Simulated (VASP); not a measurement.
Method: PBEsol GGA, VASP's PBE PAW potentials (set 64) (plane waves; VASP).

A VASP calculation is set up with these files.

File POSCAR:
```
HgTe
6.6320760
  0.9999999679   0.0000000000   0.0000000000
  0.0000000000   0.6951501843   0.0000000000
  0.0000000000   0.0000000000   0.6876415414
Hg Te
2 2
Direct
  0.9988801017   0.0000000000   0.0000000000
  0.4988801017   0.5000000000   0.5000000000
  0.2511198983   0.0000000000   0.5000000000
  0.7511198983   0.5000000000   0.0000000000
```

KPOINTS_OPT:
```
k-points along high-symmetry lines
15
Line-mode
Reciprocal
  0.000000   0.000000   0.000000 ! GAMMA
  0.500000   0.500000   0.000000 ! S

  0.000000   0.000000   0.000000 ! GAMMA
  0.000000   0.000000   0.500000 ! Z

  0.000000   0.000000   0.000000 ! GAMMA
  0.500000   0.000000   0.000000 ! X

  0.000000   0.000000   0.000000 ! GAMMA
  0.000000   0.500000   0.000000 ! Y

  0.000000   0.000000   0.000000 ! GAMMA
  0.500000   0.000000   0.500000 ! U

  0.000000   0.000000   0.000000 ! GAMMA
  0.000000   0.500000   0.500000 ! T

  0.500000   0.500000   0.000000 ! S
  0.500000   0.500000   0.500000 ! R

  0.000000   0.000000   0.500000 ! Z
  0.500000   0.500000   0.500000 ! R
```

### INCAR
```
SYSTEM=HgTe
PREC=Accurate; ENCUT=400; LREAL=F
LASPH=T
EDIFF=1E-6; NELM=100; ALGO=Normal
LMAXMIX=6
ISMEAR=1; SIGMA=0.1
GGA=PS
ISIF=2
LWAVE=T; LCHARG=F; LORBIT=11
```

**KPOINTS**
```
Automatic mesh
0
Gamma
5 7 7
0 0 0
```

POTCAR, in this order: Hg Te (PBE.64 set). Program: vasp_std.

Output of the run:

### OSZICAR
```
       N       E                     dE             d eps       ncg     rms          rms(c)
DAV:   1     0.207288866979E+03    0.20729E+03   -0.13826E+04  2112   0.114E+03
DAV:   2     0.130063228385E+01   -0.20599E+03   -0.20097E+03  2396   0.288E+02
DAV:   3    -0.907025358175E+01   -0.10371E+02   -0.10331E+02  2496   0.661E+01
DAV:   4    -0.920589903144E+01   -0.13565E+00   -0.13560E+00  2700   0.703E+00
DAV:   5    -0.920718181323E+01   -0.12828E-02   -0.12828E-02  2514   0.705E-01    0.104E+01
DAV:   6    -0.876358154642E+01    0.44360E+00   -0.12329E+00  2268   0.129E+01    0.812E+00
DAV:   7    -0.875307096704E+01    0.10511E-01   -0.39404E-01  2238   0.372E+00    0.290E+00
DAV:   8    -0.874683883240E+01    0.62321E-02   -0.48387E-02  2250   0.233E+00    0.870E-01
DAV:   9    -0.874676464789E+01    0.74185E-04   -0.44316E-03  2388   0.710E-01    0.274E-01
DAV:  10    -0.874666573831E+01    0.98910E-04   -0.51773E-04  2372   0.226E-01    0.515E-02
DAV:  11    -0.874667817026E+01   -0.12432E-04   -0.23564E-04  2228   0.130E-01    0.527E-02
DAV:  12    -0.874667325393E+01    0.49163E-05   -0.20048E-05  2358   0.431E-02    0.403E-02
DAV:  13    -0.874667085496E+01    0.23990E-05   -0.19507E-05  2316   0.321E-02    0.234E-02
DAV:  14    -0.874667126135E+01   -0.40639E-06   -0.23235E-06  1812   0.107E-02
   1 F= -.87466713E+01 E0= -.87466272E+01  d E =-.132213E-03
       N       E                     dE             ncg
       N       E                     dE             ncg
       N       E                     dE             ncg
```

File OUTCAR:
```
------------------------ aborting loop because EDIFF is reached ----------------------------------------
  FORCE on cell =-STRESS in cart. coord.  units (eV):
  Direction    XX          YY          ZZ          XY          YZ          ZX
  --------------------------------------------------------------------------------------
  Total       -0.5447810     -0.3878173      0.0031307      0.0000000      0.0000000      0.0000000
  in kB       -6.2595527     -4.4560346      0.0359724      0.0000000      0.0000000      0.0000000
  external PRESSURE =      -3.5598716 kB  Pullay stress =       0.0000000 kB
  volume of cell :      139.44
      direct lattice vectors                 reciprocal lattice vectors
     6.632075787  0.000000000  0.000000000     0.150782354  0.000000000  0.000000000
     0.000000000  4.610288854  0.000000000     0.000000000  0.216906149  0.000000000
     0.000000000  0.000000000  4.560490963     0.000000000  0.000000000  0.219274637
 POSITION                                       TOTAL-FORCE (eV/Angst)
 -----------------------------------------------------------------------------------
      6.62465      0.00000      0.00000        -0.002250      0.000000      0.000000
      3.30861      2.30514      2.28025        -0.002250     -0.000000      0.000000
      1.66545      0.00000      2.28025         0.002250      0.000000      0.000000
      4.98148      2.30514      0.00000         0.002250      0.000000      0.000000
 -----------------------------------------------------------------------------------
    total drift:                                0.000171     -0.000000     -0.000000
  FREE ENERGIE OF THE ION-ELECTRON SYSTEM (eV)
  ---------------------------------------------------
  free  energy   TOTEN  =        -8.7466712613 eV

  energy  without entropy=       -8.7465390488  energy(sigma->0) =       -8.74662719

 total charge

# of ion       s       p       d       tot
------------------------------------------
    1        0.747   0.397   9.350  10.494
    2        0.747   0.397   9.350  10.494
    3        1.372   1.951   0.030   3.354
    4        1.372   1.951   0.030   3.354
--------------------------------------------------
tot          4.239   4.698  18.760  27.697
```
(Selected blocks of OUTCAR.)

The compound is HgTe in the zinc blende structure. This cell is periodic bulk without vacuum, strained as in a (110) film: it is stretched along a relative to b in the plane, with c normal to it. It is body-centred and holds two primitive cells, so bands along the path in KPOINTS_OPT are folded.
